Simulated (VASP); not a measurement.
VASP runs on VO₂ (space group P4_2/mnm) share one base input (PBE GGA, plane waves, VASP's PBE PAW potentials (set 64)) and change the settings named in each case.

### INCAR
```
SYSTEM = VO2
PREC = Accurate
ENCUT = 400
EDIFF = 1E-6
NELM = 100
ALGO = Normal
LREAL = .FALSE.
LASPH = .TRUE.
ISMEAR = -1
SIGMA = 0.1
GGA = PE
LMAXMIX = 4
LWAVE = .FALSE.
LCHARG = .FALSE.
ISIF = 2
ISPIN = 2
LORBIT = 11
```

**POSCAR**
```
VO2
1
    4.5603850000     0.0000000000     0.0000000000
    0.0000000000     4.5603850000     0.0000000000
    0.0000000000     0.0000000000     3.0803750000
V O
2 4
Direct
  0.0000000000   0.0000000000   0.0000000000
  0.5000000000   0.5000000000   0.5000000000
  0.2996400000   0.2996400000   0.0000000000
  0.7003600000   0.7003600000   0.0000000000
  0.2003600000   0.7996400000   0.5000000000
  0.7996400000   0.2003600000   0.5000000000
```

File KPOINTS:
```
Automatic
0
G
  5 5 7
```

POTCAR, in this order: V_sv O (PBE.64 set). Program: vasp_std. The INCAR's MAGMOM line, a ferromagnetic start with 2 μB on each V, is left out here.

```
change                                                                 E(σ→0) (eV/atom)  pressure (GPa)    −TS (eV)
---------------------------------------------------------------------  ----------------  --------------  ----------
base run                                                                        -8.5982          -21.39     -0.1628
GGA = PS                                                                        -8.9965      (withheld)     -0.1599
KPOINTS 4×4×5 Γ-centred mesh                                                    -8.5984          -21.49     -0.1587
LDAU = .TRUE., LDAUJ = 0 0, LDAUL = 2 -1, LDAUTYPE = 2, LDAUU = 5.0 0           -7.3654      (withheld)  (withheld)
```

**Question.** Complete the blanks.

**Answer.** 
- LDAU = .TRUE., LDAUJ = 0 0, LDAUL = 2 -1, LDAUTYPE = 2, LDAUU = 5.0 0, pressure (GPa): -12.25
- LDAU = .TRUE., LDAUJ = 0 0, LDAUL = 2 -1, LDAUTYPE = 2, LDAUU = 5.0 0, −TS (eV): -0.0003
- GGA = PS, pressure (GPa): -28.76

Energies of different potentials or functionals have different zeros.  All runs start ferromagnetic, and the base run ends as a ferromagnetic metal with 2.0 μB per cell. Other spin orders were not tried in this run. At 400 eV the pressure can carry a Pulay error. −TS is given per cell, and it shifts less under GGA = PS than with the k-mesh, so that small shift carries no meaning.

Left out are runs that ran out of time, are held back, or changed the cell or the kind of run, fixed moments of cells without a moment, rows past the twelfth, gaps on odd meshes, pressures of charged cells and columns that move by less than the noise.

The structure comes from a computed database's VO2 entry; how it stands against other phases isn't given here. The cell was not relaxed at this level, its lattice was scaled by up to 2.5 %.
